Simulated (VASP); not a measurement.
OSZICAR of a VASP run on F:

OSZICAR:
```
       N       E                     dE             d eps       ncg     rms           ort
SDA:   1    -0.433380734165E+00   -0.43338E+00    0.00000E+00     8   0.122E-01   0.000E+00
CGA:   2    -0.435309042226E+00   -0.19283E-02   -0.19291E-02     8   0.367E-02   0.261E-04
CGA:   3    -0.436031090765E+00   -0.72205E-03   -0.72204E-03     8   0.516E-03   0.548E-05
CGA:   4    -0.436132453689E+00   -0.10136E-03   -0.10136E-03     8   0.134E-03  -0.206E-06
CGA:   5    -0.436178861897E+00   -0.46408E-04   -0.46696E-04     8   0.403E-03  -0.185E-05
SDA:   6    -0.443335615246E+00   -0.71568E-02   -0.71793E-02     8   0.219E+00   0.507E-04
SDA:   7    -0.538795184706E+00   -0.95460E-01   -0.13134E+00     8   0.308E+00  -0.804E-01
CGA:   8    -0.589405569800E+00   -0.50610E-01   -0.50180E-01     8   0.328E-01   0.172E-02
CGA:   9    -0.602456727313E+00   -0.13051E-01   -0.13051E-01     8   0.157E-01  -0.195E-04
CGA:  10    -0.606803667762E+00   -0.43469E-02   -0.43508E-02     8   0.403E-02   0.421E-05
CGA:  11    -0.608175020195E+00   -0.13714E-02   -0.13716E-02     8   0.663E-03   0.687E-05
CGA:  12    -0.608389299925E+00   -0.21428E-03   -0.21446E-03     8   0.208E-03   0.305E-05
CGA:  13    -0.608468055347E+00   -0.78755E-04   -0.78746E-04     8   0.483E-04   0.238E-05
CGA:  14    -0.608485423260E+00   -0.17368E-04   -0.17390E-04     8   0.115E-04   0.121E-05
CGA:  15    -0.608489558765E+00   -0.41355E-05   -0.41480E-05     8   0.321E-05   0.567E-06
CGA:  16    -0.608491142364E+00   -0.15836E-05   -0.15551E-05     8   0.190E-05   0.312E-06
CGA:  17    -0.608492872373E+00   -0.17300E-05   -0.16768E-05     8   0.319E-05   0.124E-06
CGA:  18    -0.608498196828E+00   -0.53245E-05   -0.53187E-05     8   0.112E-04  -0.427E-07
CGA:  19    -0.608519738354E+00   -0.21542E-04   -0.21536E-04     8   0.544E-04  -0.108E-05
SDA:  20    -0.608550755533E+00   -0.31017E-04   -0.43131E-04     8   0.184E-03  -0.442E-04
CGA:  21    -0.608667168486E+00   -0.11641E-03   -0.11628E-03     8   0.119E-03  -0.345E-05
CGA:  22    -0.608721024858E+00   -0.53856E-04   -0.53270E-04     8   0.332E-04  -0.286E-05
CGA:  23    -0.608735683482E+00   -0.14659E-04   -0.14364E-04     8   0.111E-04  -0.144E-05
CGA:  24    -0.608741978462E+00   -0.62950E-05   -0.62556E-05     8   0.658E-05  -0.105E-05
CGA:  25    -0.608746475824E+00   -0.44974E-05   -0.46607E-05     8   0.688E-05  -0.102E-05
SDA:  26    -0.608753142716E+00   -0.66669E-05   -0.79113E-05     8   0.185E-04  -0.173E-05
CGA:  27    -0.608760536921E+00   -0.73942E-05   -0.74021E-05     8   0.696E-05   0.299E-07
CGA:  28    -0.608765235423E+00   -0.46985E-05   -0.46989E-05     8   0.505E-05   0.518E-07
CGA:  29    -0.608769484524E+00   -0.42491E-05   -0.42768E-05     8   0.593E-05  -0.166E-06
CGA:  30    -0.608776837927E+00   -0.73534E-05   -0.78199E-05     8   0.141E-04  -0.696E-06
SDA:  31    -0.608795490347E+00   -0.18652E-04   -0.23091E-04     8   0.418E-04  -0.418E-05
CGA:  32    -0.608815737969E+00   -0.20248E-04   -0.20056E-04     8   0.174E-04  -0.500E-06
CGA:  33    -0.608831101910E+00   -0.15364E-04   -0.15452E-04     8   0.141E-04  -0.136E-05
CGA:  34    -0.608838724017E+00   -0.76221E-05   -0.73790E-05     8   0.544E-05  -0.905E-06
CGA:  35    -0.608842202616E+00   -0.34786E-05   -0.33930E-05     8   0.368E-05  -0.593E-06
CGA:  36    -0.608845872950E+00   -0.36703E-05   -0.40117E-05     8   0.934E-05  -0.801E-06
CGA:  37    -0.608864829718E+00   -0.18957E-04   -0.18741E-04     8   0.261E-04  -0.487E-06
SDA:  38    -0.608906151870E+00   -0.41322E-04   -0.51287E-04     8   0.947E-04  -0.925E-05
CGA:  39    -0.608943420577E+00   -0.37269E-04   -0.37254E-04     8   0.133E-04  -0.452E-07
CGA:  40    -0.608952044722E+00   -0.86241E-05   -0.86382E-05     8   0.424E-05   0.363E-07
CGA:  41    -0.608954416476E+00   -0.23718E-05   -0.23524E-05     8   0.159E-05  -0.448E-07
CGA:  42    -0.608955501595E+00   -0.10851E-05   -0.10393E-05     8   0.135E-05  -0.163E-06
CGA:  43    -0.608956693973E+00   -0.11924E-05   -0.12203E-05     8   0.179E-05  -0.311E-06
SDA:  44    -0.608958463888E+00   -0.17699E-05   -0.28490E-05     8   0.671E-05  -0.948E-06
CGA:  45    -0.608961524473E+00   -0.30606E-05   -0.30534E-05     8   0.239E-05  -0.129E-07
CGA:  46    -0.608963515284E+00   -0.19908E-05   -0.19926E-05     8   0.145E-05   0.115E-07
CGA:  47    -0.608964341493E+00   -0.82621E-06   -0.82914E-06     8   0.739E-06   0.704E-08
   1 F= -.60896434E+00 E0= -.60896434E+00  d E =-.132347E-17  mag=     1.0000
```

Task: Which electronic solver shows in the log?

Result: It is steepest descent (the opening step of the all-band solvers) and then all-band conjugate gradients (ALGO = All or Conjugate). The INCAR had ALGO = All.

Task: How was spin treated?

Result: Collinear spin (ISPIN = 2): the summary line carries one mag value, 1.00 μB in the cell.

Task: Can the final energy be trusted as converged?

Result: The run converged. It stopped with EDIFF = 1E-6, NELM = 200 (PBEsol GGA, plane waves, VASP's PBE PAW potentials (set 64)). The filling of the p orbitals may not be the lowest one.

The cell is a free atom in a box. The total moment is imposed (NUPDOWN = 1), with one unpaired electron as in fluorine's doublet ground state.
